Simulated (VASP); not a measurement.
OSZICAR of a VASP run on GeSb$_{2}$Te$_{4}$ (space group R-3m):

File OSZICAR:
```
       N       E                     dE             d eps       ncg     rms          rms(c)
DAV:   1     0.210640704340E+03    0.21064E+03   -0.87600E+03  1252   0.433E+02
DAV:   2     0.816255838199E+02   -0.12902E+03   -0.12557E+03  1324   0.143E+02
DAV:   3     0.750810620949E+02   -0.65445E+01   -0.64010E+01  1288   0.299E+01
DAV:   4     0.749271885521E+02   -0.15387E+00   -0.15312E+00  1324   0.409E+00
DAV:   5     0.749234458299E+02   -0.37427E-02   -0.37273E-02  1268   0.509E-01    0.373E+01
DAV:   6     0.101381833575E+03    0.26458E+02   -0.50427E+01  1192   0.390E+01    0.212E+01
DAV:   7     0.106268735590E+03    0.48869E+01   -0.18635E+01  1312   0.219E+01    0.904E+00
DAV:   8     0.106338555187E+03    0.69820E-01   -0.10849E+00  1408   0.545E+00    0.636E+00
DAV:   9     0.106311751595E+03   -0.26804E-01   -0.22791E-01  1404   0.242E+00    0.351E+00
DAV:  10     0.106375228653E+03    0.63477E-01   -0.27735E-01  1216   0.270E+00    0.781E-01
DAV:  11     0.106376719269E+03    0.14906E-02   -0.29650E-02  1392   0.715E-01    0.278E-01
DAV:  12     0.106377133863E+03    0.41459E-03   -0.26704E-03  1416   0.250E-01    0.181E-01
DAV:  13     0.106377144109E+03    0.10246E-04   -0.16487E-03  1204   0.164E-01    0.661E-02
DAV:  14     0.106377209709E+03    0.65600E-04   -0.48609E-04  1196   0.110E-01    0.497E-02
DAV:  15     0.106377209438E+03   -0.27081E-06   -0.31558E-05  1424   0.206E-02    0.333E-02
DAV:  16     0.106377209503E+03    0.64532E-07   -0.11893E-05  1212   0.143E-02    0.172E-02
DAV:  17     0.106377210150E+03    0.64714E-06   -0.16611E-06   744   0.550E-03
   1 F= 0.10637721E+03 E0= 0.10639212E+03  d E =-.298162E-01
```

### Question
Which electronic solver shows in the log?

### Answer
It is blocked Davidson (ALGO = Normal, or the opening steps of other solvers). The INCAR had ALGO = Normal.

### Question
Can the final energy be trusted as converged?

### Answer
Only in the electronic loop, not in the basis. The cutoff of 120 eV is far too low for this compound, and the large positive total energy is an artefact of it, so the energy can't be trusted. The loop met its threshold with EDIFF = 1E-6, NELM = 100 (PBE GGA, plane waves, VASP's PBE PAW potentials (set 64)).

The structure was generated: GeSb2Te4 was put into an ordered model structure, which need not be its known phase. The cell was not relaxed at this level. The k-mesh is coarse (spacing up to 0.34 per Å, 2π included), so the numbers may not be converged in it. The run is one of a series of settings (ENCUT = 120 against the base run), some of them coarse on purpose.
